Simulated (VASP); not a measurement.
Write the native input for VASP 6.6.1 that does the following.

```
Task                   : single point
Functional             : PBE
Potentials or basis    : VASP PAW PBE potentials, release 64 (In_d, Ga_d, O)
Cutoff                 : 520 eV
k mesh                 : 9 × 5 × 9
Occupations            : gaussian, width 0.15 eV
Spin                   : no spin polarisation
Further INCAR settings : PREC = Normal; LREAL = Auto; ALGO = Fast; EDIFF = 1e-05
```

The structure of InGaO2 lies in POSCAR:

```
InGaO2
1.0
    1.5198190000      0.8774680000      6.6203700000
   -3.0396380000      1.7549360000     13.2407400000
    0.0000000000     -1.7549360000      6.6203700000
In Ga O
2 2 4
Direct
    0.0000000000      0.0000000000      0.0000000000
    0.0000000000      0.5000000000      0.0000000000
    0.5000000000      0.2500000000      0.5000000000
    0.5000000000      0.7500000000      0.5000000000
    0.1151800000      0.0575900000      0.1151800000
    0.1151800000      0.5575900000      0.1151800000
    0.8848200000      0.4424100000      0.8848200000
    0.8848200000      0.9424100000      0.8848200000
```

The cell was built by a generator and needn't be a form met in nature.

One way to write it, as run:

INCAR

```
SYSTEM = InGaO2
  ALGO = Fast
  EDIFF = 1E-5
  ENCUT = 520
  GGA = PE
  ISIF = 2
  ISMEAR = 0
  LASPH = .True.
  LCHARG = .False.
  LREAL = Auto
  LWAVE = .False.
  NELM = 80
  PREC = Normal
  SIGMA = 0.15
```

KPOINTS

```
k-points
0
Gamma
  9 5 9
  0 0 0
```

Potentials or basis: VASP PAW PBE potentials, release 64 (In_d, Ga_d, O).

Run with:

```console
$ cat potpaw_PBE.64/In_d/POTCAR potpaw_PBE.64/Ga_d/POTCAR potpaw_PBE.64/O/POTCAR > POTCAR
$ mpirun -np 1 vasp_std > vasp.out
```

Results of the run:

| Property | Result |
| --- | --- |
| Pressure | 0.1 GPa |
| Largest force | 0.004 eV/Å |
| Band gap on the k mesh | none (metal or under the smearing width) |

It took 26 min on 1 thread of Intel(R) Xeon(R) 6975P-C (Granite Rapids), on a shared host, peak memory 0.57 GiB.
